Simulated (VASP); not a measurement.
# Si (Pmmm) in VASP: single point with PBE

Aim: the single point of Si with PBE.

All numbers are computed with VASP 6.6.1; they aren't measurements. Logs are shortened: lines on timing, memory, paths and dates and some standing lists are left out, and cuts for length are marked.

### Step 1. The cell of the first run

The structure is orthorhombic, space group Pmmm (No. 47). The conventional cell has a = 2.306 Å, b = 2.391 Å, c = 4.272 Å, α = 90.00°, β = 90.00°, γ = 90.00°. Si (site symmetry mmm) has 4 Si at 2.31 to 2.39 Å within 3.0 Å.

### Step 2. Single point, PBE

INCAR reads:

```
PREC = Accurate
ENCUT = 520
EDIFF = 1E-6
ISMEAR = 0
SIGMA = 0.1
LREAL = False
LASPH = True
NELM = 60
ALGO = Normal
ISIF = 2
LWAVE = False
LCHARG = False
GGA = PE
NBANDS = 8
```

KPOINTS reads:

```
regular mesh
0
Gamma
  8 8 4
```

POSCAR reads:

```
Si
1.0
    2.3057119400      0.0000000000      0.0000000000
    0.0000000000      2.3911361100      0.0000000000
    0.0000000000      0.0000000000      4.2724529400
Si
1
Direct
    0.5000000000      0.5000000000      0.5000000000
```

Potentials or basis: VASP PAW PBE potentials, release 64 (Si).

On the command line:

```bash
> cat potpaw_PBE.64/Si/POTCAR > POTCAR
> mpirun -np 1 vasp_std > vasp.out
```

OUTCAR:

```text
PREC = Accurate
   ENCUT = 520
   EDIFF = 1E-6
   ISMEAR = 0
   LREAL = False
   LASPH = True
   NELM = 60
   ISIF = 2
   GGA = PE

 ion  position               nearest neighbor table
   1  0.500  0.500  0.500-

  LATTYP: Found a simple orthorhombic cell.
 ALAT       =     2.3057119400
 B/A-ratio  =     1.0370489342
 C/A-ratio  =     1.8529864316

  Lattice vectors:

 A1 = (   2.3057119400,   0.0000000000,   0.0000000000)
 A2 = (   0.0000000000,   2.3911361100,   0.0000000000)
 A3 = (   0.0000000000,   0.0000000000,   4.2724529400)

Analysis of symmetry for initial positions (statically):
=====================================================================
 Subroutine PRICEL returns:
 Original cell was already a primitive cell.

 Routine SETGRP: Setting up the symmetry group for a
 simple orthorhombic supercell.

 Subroutine GETGRP returns: Found  8 space group operations
 (whereof  8 operations were pure point group operations)
 out of a pool of  8 trial point group operations.

The static configuration has the point symmetry D_2h.

Analysis of symmetry for dynamics (positions and initial velocities):
=====================================================================
 Subroutine PRICEL returns:
 Original cell was already a primitive cell.

 Routine SETGRP: Setting up the symmetry group for a
 simple orthorhombic supercell.

 Subroutine GETGRP returns: Found  8 space group operations
 (whereof  8 operations were pure point group operations)
 out of a pool of  8 trial point group operations.

The dynamic configuration has the point symmetry D_2h.

 Subroutine INISYM returns: Found  8 space group operations
 (whereof  8 operations are pure point group operations),
 and found     1 'primitive' translations

----------------------------------------------------------------------------------------

                                     Primitive cell

  volume of cell :      23.5552

  direct lattice vectors                    reciprocal lattice vectors
     2.305711940  0.000000000  0.000000000     0.433705522  0.000000000  0.000000000
     0.000000000  2.391136110  0.000000000     0.000000000  0.418211241  0.000000000
     0.000000000  0.000000000  4.272452940     0.000000000  0.000000000  0.234057581

  length of vectors
     2.305711940  2.391136110  4.272452940     0.433705522  0.418211241  0.234057581

  position of ions in fractional coordinates (direct lattice)
     0.500000000  0.500000000  0.500000000

  ion indices of the primitive-cell ions
   primitive index   ion index
                 1           1

----------------------------------------------------------------------------------------

 KPOINTS: regular mesh

Automatic generation of k-mesh.
 Grid dimensions read from file:
 generate k-points for:    8    8    4

 Generating k-lattice:

  Cartesian coordinates                     Fractional coordinates (reciprocal lattice)
     0.054213190  0.000000000  0.000000000     0.125000000  0.000000000  0.000000000
     0.000000000  0.052276405  0.000000000     0.000000000  0.125000000  0.000000000
     0.000000000  0.000000000  0.058514395     0.000000000  0.000000000  0.250000000

  Length of vectors
     0.054213190  0.052276405  0.058514395

  Shift w.r.t. Gamma in fractional coordinates (k-lattice)
     0.000000000  0.000000000  0.000000000

 Subroutine IBZKPT returns following result:
 ===========================================

 Found     75 irreducible k-points:

 Following reciprocal coordinates:
            Coordinates               Weight
  0.000000  0.000000  0.000000      1.000000
  0.125000  0.000000  0.000000      2.000000
  0.250000  0.000000  0.000000      2.000000
  0.375000  0.000000  0.000000      2.000000
  0.500000  0.000000  0.000000      1.000000
  0.000000  0.125000  0.000000      2.000000
[... 16 lines left out ...]
  0.250000  0.500000  0.000000      2.000000
  0.375000  0.500000  0.000000      2.000000
 [... further k-points ...]
   k-points           NKPTS =     75   k-points in BZ     NKDIM =     75   number of bands    NBANDS=      8
   number of dos      NEDOS =    301   number of ions     NIONS =      1
   total plane-waves  NPLWV =  10368
   dimension x,y,z NGX =    18 NGY =   18 NGZ =   32
   dimension x,y,z NGXF=    36 NGYF=   36 NGZF=   64
   ions per type =               1
   NGX,Y,Z   is equivalent  to a cutoff of  12.98, 12.51, 12.45 a.u.
   NGXF,Y,Z  is equivalent  to a cutoff of  25.96, 25.03, 24.90 a.u.
 SYSTEM =  unknown system
   PREC   = accura    normal or accurate (medium, high low for compatibility)
   ISTART =      0    job   : 0-new  1-cont  2-samecut
   ICHARG =      2    charge: 1-file 2-atom 10-const
   ISPIN  =      1    spin polarized calculation?
   LNONCOLLINEAR =      F non collinear calculations
   LSORBIT =      F    spin-orbit coupling
   LASPH  =      T    aspherical Exc in radial PAW
   ENCUT  =  520.0 eV  38.22 Ry    6.18 a.u.   4.29  4.45  7.94*2*pi/ulx,y,z
   NELM   =     60;   NELMIN=  2; NELMDL= -5     # of ELM steps
   EDIFF  = 0.1E-05   stopping-criterion for ELM
   LREAL  =      F    real-space projection
   EDIFFG = 0.1E-04   stopping-criterion for IOM
   NSW    =      0    number of steps for IOM
   IBRION =     -1    ionic relax: 0-MD 1-quasi-New 2-CG
   NFREE  =      0    steps in history (QN), initial steepest desc. (CG)
   ISIF   =      2    stress and relaxation
   ISYM   =      2    0-nonsym 1-usesym 2-fastsym
   POTIM  = 0.5000    time-step for ionic-motion
   TEBEG  =    0.0;   TEEND  =   0.0 temperature during run
   PSTRESS=    0.0 pullay stress
   NELECT =       4.0000    total number of electrons
   NUPDOWN=      -1.0000    fix difference up-down
   EMIN   =  10.00;   EMAX   =-10.00  energy-range for DOS
   EFERMI =   0.00;   METHOD = LEGACY
   ISMEAR =     0;   SIGMA  =   0.10  broadening in eV -4-tet -1-fermi 0-gaus
   EFERMI_NEDOS =   21; number of points for ismear=-14 and -15
   IALGO  =     38    algorithm
   IMIX   =      4    mixing-type and parameters
     AMIX     =   0.40;   BMIX     =  1.00
     AMIX_MAG =   1.60;   BMIX_MAG =  1.00
  volume/ion in A,a.u.               =      23.56       158.96
  Fermi-wavevector in a.u.,A,eV,Ry     =   0.906566  1.713161 11.182103  0.821861
  Thomas-Fermi vector in A             =   2.030269
   LORBIT       =      0    0 simple, 1 ext, 2 COOP (PROOUT), +10 PAW based schemes
   GGA     = PE    functional components
   LHFCALC =     F    Hartree Fock is set to
   AEXX    =    0.0000 exact exchange contribution
   IVDW    =     0    specifies the selected vdW correction
   LEPSILON=     F    determine dielectric tensor
   LRPA    =     F    only Hartree local field effects (RPA)
 non-spin polarized calculation
 Gauss-broadening in eV      SIGMA  =   0.10
  energy-cutoff  :      520.00
  volume of cell :       23.56
 maximum number of plane-waves:       652
 NGX is ok and might be reduce to    18
   NGX =  9   NGY =  9   NGZ = 15

 number of electron       4.0000000 magnetization

 Free energy of the ion-electron system (eV)
  ---------------------------------------------------
  ext. energy  EPLUGINS =         0.00000000
  ---------------------------------------------------
  free energy    TOTEN  =        -4.54574654 eV

  energy without entropy =       -4.54175526  energy(sigma->0) =       -4.54375090

 E-fermi :   3.9578     XC(G=0):  -8.6282

 val. band max:        3.9319487518   @ k =   0.3750   0.3750   0.0000
 cond. band min:       3.9888789146   @ k =   0.3750   0.3750   0.2500
 fundamental gap:      0.0569301628
 Fermi energy:         3.9578482757

 k-point     1 :       0.0000    0.0000    0.0000
  band No.  band energies     occupation
      1      -7.9151      2.00000
      2       1.7546      2.00000
      3       6.4991      0.00000
      4      13.6705      0.00000
      5      15.1931      0.00000
      6      17.1112      0.00000
      7      20.6229      0.00000
      8      24.3922      0.00000

 k-point     2 :       0.1250    0.0000    0.0000
  band No.  band energies     occupation
      1      -7.4920      2.00000
      2       2.1519      2.00000
      3       6.8945      0.00000
      4      10.8921      0.00000
      5      15.5308      0.00000
      6      17.4887      0.00000
      7      21.7211      0.00000
      8      23.2948      0.00000

 k-point     3 :       0.2500    0.0000    0.0000
  band No.  band energies     occupation
      1      -6.2314      2.00000
      2       3.3356      2.00000
      3       6.2263      0.00000
      4       8.4495      0.00000
      5      16.5440      0.00000
      6      16.6255      0.00000
      7      18.2192      0.00000
      8      23.2680      0.00000

 k-point     4 :       0.3750    0.0000    0.0000
  band No.  band energies     occupation
      1      -4.1588      2.00000
      2       2.2155      2.00000
      3       5.2464      0.00000
      4      10.4401      0.00000
      5      12.3005      0.00000
      6      16.8237      0.00000
      7      18.2240      0.00000
      8      21.9284      0.00000

 k-point     5 :       0.5000    0.0000    0.0000
  band No.  band energies     occupation
      1      -1.3293      2.00000
      2      -1.3078      2.00000
      3       7.0195      0.00000
      4       9.7172      0.00000
      5      12.8374      0.00000
      6      13.9495      0.00000
      7      20.1121      0.00000
      8      21.2502      0.00000
[... 177 lines left out ...]
 k-point    22 :       0.1250    0.5000    0.0000
  band No.  band energies     occupation
      1      -1.7278      2.00000
      2      -0.9910      2.00000
      3       6.7692      0.00000
      4       9.9805      0.00000
      5      12.3521      0.00000
      6      14.0015      0.00000
      7      17.8848      0.00000
      8      18.7390      0.00000

 k-point    23 :       0.2500    0.5000    0.0000
  band No.  band energies     occupation
      1      -0.5311      2.00000
      2       0.1622      2.00000
      3       7.9027      0.00000
      4      11.1810      0.00000
      5      11.2407      0.00000
      6      13.5599      0.00000
      7      15.3907      0.00000
      8      15.9438      0.00000

 k-point    24 :       0.3750    0.5000    0.0000
  band No.  band energies     occupation
      1       1.3327      2.00000
      2       1.9887      2.00000
      3       8.1132      0.00000
      4       9.3648      0.00000
      5       9.7425      0.00000
      6      13.0113      0.00000
      7      16.3944      0.00000
      8      17.3808      0.00000

 [... further k-points ...]

------------------------ aborting loop because EDIFF is reached ----------------------------------------

  FORCE on cell =-STRESS in cart. coord.  units (eV):
  Direction    XX          YY          ZZ          XY          YZ          ZX
  --------------------------------------------------------------------------------------
  -------------------------------------------------------------------------------------
  Total        2.3950472      0.1018276     -0.2200553      0.0000000      0.0000000      0.0000000
  in kB      162.9063551      6.9261114    -14.9677259      0.0000000      0.0000000      0.0000000
  external PRESSURE =      51.6215802 kB  Pullay stress =       0.0000000 kB

 VOLUME and BASIS-vectors are now :
 -----------------------------------------------------------------------------
  energy-cutoff  :      520.00
  volume of cell :       23.56
      direct lattice vectors                 reciprocal lattice vectors
     2.305711940  0.000000000  0.000000000     0.433705522  0.000000000  0.000000000
     0.000000000  2.391136110  0.000000000     0.000000000  0.418211241  0.000000000
     0.000000000  0.000000000  4.272452940     0.000000000  0.000000000  0.234057581

 POSITION                                       TOTAL-FORCE (eV/Angst)
 -----------------------------------------------------------------------------------
      1.15286      1.19557      2.13623         0.000000      0.000000      0.000000
 -----------------------------------------------------------------------------------
    total drift:                               -0.000000      0.000000     -0.000000

  FREE ENERGIE OF THE ION-ELECTRON SYSTEM (eV)
  ---------------------------------------------------
  free  energy   TOTEN  =        -4.5457465425 eV

  energy  without entropy=       -4.5417552580  energy(sigma->0) =       -4.54375090
```

Run time: 5.2 s. Hardware: 1 thread of Intel Xeon 6975P-C (Granite Rapids), shared host; peak memory 0.12 GiB.

Results:

* Free energy: -4.5457 eV
* Pressure: 5.2 GPa
* Band gap on the k mesh: zero (band 2 reaches 4.78 eV, above the bottom of band 3 at 3.18 eV)

Caveat: the k points lie up to 0.37 Å⁻¹ apart.
